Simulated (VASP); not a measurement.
OSZICAR of a VASP run on Yb (fcc):

OSZICAR:
```
       N       E                     dE             d eps       ncg     rms          rms(c)
DAV:   1     0.190146972752E+01    0.19015E+01   -0.38924E+03   808   0.710E+02
DAV:   2    -0.143028008151E+01   -0.33317E+01   -0.33073E+01   944   0.439E+01
DAV:   3    -0.145075605566E+01   -0.20476E-01   -0.20349E-01  1096   0.386E+00
DAV:   4    -0.145082700314E+01   -0.70947E-04   -0.70954E-04  1024   0.162E-01
DAV:   5    -0.145082708165E+01   -0.78509E-07   -0.78551E-07  1032   0.473E-03    0.766E+00
DAV:   6    -0.145931706706E+01   -0.84900E-02   -0.11924E-03   912   0.324E-01    0.459E+00
DAV:   7    -0.146419070564E+01   -0.48736E-02   -0.25967E-03   952   0.502E-01    0.523E-02
DAV:   8    -0.146420483175E+01   -0.14126E-04   -0.59912E-05   848   0.757E-02    0.153E-02
DAV:   9    -0.146420783471E+01   -0.30030E-05   -0.65823E-06  1056   0.257E-02    0.353E-03
DAV:  10    -0.146420680036E+01    0.10343E-05   -0.25586E-06   776   0.127E-02    0.293E-03
DAV:  11    -0.146420686098E+01   -0.60616E-07   -0.84860E-08   440   0.265E-03
   1 F= -.14642069E+01 E0= -.14630680E+01  d E =-.455551E-02
```

Problem. Which electronic solver shows in the log?

Solution. It is blocked Davidson (ALGO = Normal, or the opening steps of other solvers). The INCAR had ALGO = Normal.

Problem. Can the final energy be trusted as converged?

Solution. The electronic loop converged, which says nothing of convergence in k-mesh, cutoff or smearing. It stopped with EDIFF = 1E-6, NELM = 100 (PBE GGA, plane waves, VASP's PBE PAW potentials (set 64)). The 4f electrons are frozen in the core of the lanthanide potential, so the 4f levels are missing from the bands. In divalent Yb metal the 4f shell is full and carries no moment.

The crystal is elemental Yb in the fcc structure. The cell was not relaxed at this level. The run is one of a series of settings (ISMEAR = 2, SIGMA = 0.3 against the base run), some of them coarse on purpose.
